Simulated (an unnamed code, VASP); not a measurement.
# HfO2 in two plane-wave programs, part 3 of 3

Wanted: the spread between two codes on one cell, functional and k mesh. The cell is taken from a series of runs on this material, whose earlier steps may have relaxed, scaled, displaced or heated it; both programs get it as it stands.

VASP 6.6.1 and the unnamed code.

So far: Starting point; the unnamed code: zone-centre phonons, PBE, pair 1; VASP: zone-centre phonons, PBE, pair 1; Side by side.

### 5. The unnamed code: zone-centre phonons, PBE, pair 2

Level of this step: the unnamed code beside VASP: Kohn-Sham DFT, plane waves, PBE (unnamed code).

Second derivatives magnify differences that forces hide, and they need a tight electronic threshold.

The cell is taken from a series of runs on this material, whose earlier steps may have relaxed, scaled, displaced or heated it; both programs get it as it stands.

Input file input.yaml:

```yaml
crystal:
  lattice:
    - [3.2428708921, 0.0, 0.0]
    - [-1.621435446, 2.8084085737, 0.0]
    - [0.0, 0.0, 28.7]
  atoms:
    - { symbol: Hf, position: [0.3333333333, 0.6666666667, 0.3484320557] }
    - { symbol: O, position: [0.6666666667, 0.3333333333, 0.3885196271] }
    - { symbol: O, position: [0.6666666667, 0.3333333333, 0.3083444843] }
  periodic: [true, true, false]
kpoints:
  mp_grid: { grid: [12, 12, 1] }
hamiltonian:
  xc: pbe
  pseudopotentials: { kind: paw, paw: { folder: soft_1 } }
scf:
  occupations: { method: fixed }
output:
  eigenvalues: true
phonons:
  method: dfpt
```

Started as:

```
$ dft run input.yaml --threads 4 --pin off --max-ram 16384MiB --backend cpu --events-out ev --progress --plain --runs-dir out
```

Numbers of over 12 decimals in the logs are rounded to 6 here.

Output:

```text
[...]
Crystal: 3 atoms, lattice volume = 261.380 Å³
Basis set: ecut = 420 eV, 5195 PW (Γ), exchange–correlation on 48×48×384 points (8 copies of the dense FFT grid, shifted against one another)
Bands: 23, of which v1, the nominal top of the filled ones, is band 19 counted from 1 (18 counted from 0)
Symmetry: 12 space group operations
[...]
k-point 2: bands = [... 15 lower, -10.7398, -9.9731, -9.9560, -7.8084, -4.6383, -2.9855, -2.4188, -2.0595]
  k-point 42: bands = [... 15 lower, -10.8824, -10.0917, -9.6611, -7.8400, -5.9998, -2.9226, -1.7868, -0.7818]
[...]
ASR residual: 2.040e-4 → 0.000e0 eV/Å²; symmetrization residual: 2.224e-5 eV/Å²
[...]
ASR residual per site (eV/Å²): 8.82e-5 1.19e-4 2.04e-4
  Γ frequencies (cm⁻¹): -277.12 -277.12 0.00 0.00 0.00 301.82 301.82 487.53 675.25
[...]
[key lines of the parts left out:]
SCF converged after 13 iterations
Free energy (F): -16860.016983 eV
Fermi energy:    -7.763495 eV
```

Wall time 43 s (4 threads of Arm Neoverse V2, shared host); peak memory 1.2 GiB.

### 6. VASP: zone-centre phonons, PBE, pair 2

The same cell, functional and mesh now go to VASP, with its own data sets.

Input file INCAR:

```
SYSTEM = HfO2
PREC = Accurate
ENCUT = 600
EDIFF = 1E-08
NELM = 120
ISMEAR = 0
SIGMA = 0.01
LREAL = .FALSE.
ALGO = Normal
GGA = PE
NBANDS = 17
LASPH = .TRUE.
LORBIT = 11
LWAVE = .FALSE.
LCHARG = .FALSE.
ISIF = 2
IBRION = 8
GGA_COMPAT = .FALSE.
EFERMI = MIDGAP
NELMDL = -8
KPAR = 2
```

Input file POSCAR:

```
HfO2
1.0
    3.2428708921      0.0000000000      0.0000000000
   -1.6214354460      2.8084085737      0.0000000000
    0.0000000000      0.0000000000     28.7000000000
Hf O
1 2
Direct
    0.3333333333      0.6666666667      0.3484320557
    0.6666666666      0.3333333334      0.3885196271
    0.6666666666      0.3333333334      0.3083444843
```

Input file KPOINTS:

```
Automatic mesh
0
Gamma
12 12 1
0 0 0
```

Potentials, in the order of the species: Hf_pv and O (PBE family, release 64).

Started as:

```
$ mpirun -np 2 vasp_std
```

Output:

```text
[... set-up lines as in an earlier step ...]
 entering main loop
       N       E                     dE             d eps       ncg     rms          rms(c)
DAV:   1     0.151284219776E+03    0.15128E+03   -0.10574E+04   806   0.106E+03
DAV:   2    -0.988067377303E+01   -0.16116E+03   -0.15568E+03   915   0.214E+02
DAV:   3    -0.335065942360E+02   -0.23626E+02   -0.23545E+02   762   0.853E+01
DAV:   4    -0.339757123108E+02   -0.46912E+00   -0.46773E+00  1028   0.133E+01
[...]
DAV:  28    -0.279215731955E+02   -0.22542E-07    0.35509E-10   586   0.535E-05    0.409E-05
DAV:  29    -0.279215732119E+02   -0.16404E-07    0.46018E-10   474   0.405E-05    0.327E-05
DAV:  30    -0.279215732177E+02   -0.58594E-08    0.50564E-10   458   0.227E-05
   1 F= -.27921573E+02 E0= -.27921573E+02  d E =0.000000E+00
 Linear response reoptimize wavefunctions to high precision
DAV:   1    -0.279215732239E+02   -0.61859E-08    0.51074E-10   604   0.224E-05
DAV:   2    -0.279215732239E+02    0.21828E-10    0.51698E-10   418   0.324E-06
 Linear response DOF=           4
 Linear response progress:
[...]
RMM:  14    -0.360952694657E+00    0.16750E-07   -0.99171E-09  4582   0.773E-06    0.875E-06
RMM:  15    -0.360952711424E+00   -0.16767E-07   -0.14542E-09  4249   0.549E-06    0.332E-06
RMM:  16    -0.360952703253E+00    0.81704E-08   -0.46872E-09  3925   0.393E-06    0.128E-06
 first order change of Fermi-energy  -0.77760E-04
 force on displaced ion       2 direction 1 :   0.219   0.004   0.002
 Linear response progress:
  Degree of freedom:   4/  4
       N       E                     dE             d eps       ncg     rms          rms(c)
RMM:   1    -0.403711986166E+00   -0.40371E+00    0.26546E-01  1339   0.366E+00
RMM:   2    -0.397005834377E+00    0.67062E-02   -0.80534E-03   943   0.580E-01    0.484E-01
RMM:   3    -0.397542393563E+00   -0.53656E-03   -0.13843E-03  1007   0.213E-01    0.365E-01
RMM:   4    -0.398769052718E+00   -0.12267E-02   -0.13749E-03  1063   0.207E-01    0.852E-02
[...]
RMM:  18    -0.398381812972E+00    0.33032E-07    0.17717E-07  1196   0.829E-05    0.144E-05
RMM:  19    -0.398381772238E+00    0.40734E-07    0.10261E-07  1122   0.597E-05    0.268E-06
RMM:  20    -0.398381765554E+00    0.66837E-08    0.58786E-08  1046   0.164E-05    0.199E-06
 first order change of Fermi-energy  -0.21539E+01
 force on displaced ion       2 direction 3 :   0.000   0.000 -19.036
 Linear response finished
```

OUTCAR, selected parts (step 6):

```text
  Total       -5.3194882     -5.3194882     -0.3943774     -0.0000000      0.0000000      0.0000000
  in kB      -32.6068307    -32.6068307     -2.4174127     -0.0000000      0.0000000      0.0000000
  external PRESSURE =     -22.5436914 kB  Pullay stress =       0.0000000 kB

 POSITION                                       TOTAL-FORCE (eV/Angst)
 -----------------------------------------------------------------------------------
     -0.00000      1.87227     10.00000         0.000000      0.000000      0.000000
      1.62144      0.93614     11.15051        -0.000000      0.000000     -0.135941
      1.62144      0.93614      8.84949         0.000000     -0.000000      0.135941
 -----------------------------------------------------------------------------------
    total drift:                                0.000000     -0.000000     -0.000044

[... 1 part as in an earlier step ...]

[... 1 further part left out ...]
```

### 7. Comparison

What differs besides the data sets and the points named for the pairs above, as far as they apply: the data sets hold 38 valence electrons in the unnamed code (on its PAW soft_1 files) and 22 in VASP. Total energies have different zeros and are not compared.

Compared:

```csv
quantity,unnamed code,VASP,difference
"optical mode 1 to 2 (imaginary, printed as negative) (cm⁻¹)",-277.1,-284.3,+7.2
optical mode 3 to 4 (cm⁻¹),301.8,294.2,+2.58 %
optical mode 5 (cm⁻¹),487.5,478.8,+1.83 %
optical mode 6 (cm⁻¹),675.2,672.8,+0.36 %
```

Modes are paired by rising frequency, not by their patterns, so a pair may set unlike modes beside each other; they are those without the splitting of longitudinal modes. Where the cell holds vacuum, a pressure given here is an average over it and none of the material.

### 8. Results

* r.m.s. difference of the optical zone-centre modes, each program's sorted by frequency (zone-centre phonons, PBE, pair 1): 6.6 cm⁻¹
* difference in optical mode 3 to 4 (zone-centre phonons, PBE, pair 1): +2.2 %
* r.m.s. difference of the optical zone-centre modes, each program's sorted by frequency (zone-centre phonons, PBE, pair 2): 7.1 cm⁻¹
* difference in optical mode 3 to 4 (zone-centre phonons, PBE, pair 2): +2.6 %

The r.m.s. difference of the optical zone-centre modes, each program's sorted by frequency is 6.6 cm⁻¹ (zone-centre phonons, PBE, pair 1). The data sets hold unlike numbers of valence electrons (38 in the unnamed code and 22 in VASP), so part of the differences may come from the potentials. Among the rows given in per cent, the largest difference of the zone-centre phonons, PBE, pair 1 pair is in optical mode 3 to 4, +2.2 %. Among the rows given in per cent, the largest difference of the zone-centre phonons, PBE, pair 2 pair is in optical mode 3 to 4, +2.6 %. Such differences can come from data sets, numerical settings and the points named under the comparisons, not from the functional's error against experiment.

[Lines on the potential files, build, host, timing and source positions are cut from VASP's logs without a mark.]

[Logs are printed without paths, hosts, clocks, repeated set-up lines and the standing remarks that a program may print on its own settings, such as how far it seeks lower states.]

[Hosts, paths, dates, database ids (printed as entryN), source tags and the programs' standing remarks are cut or masked in the printed files.]

[VASP runs that did not converge can be left out without a line of their own.]
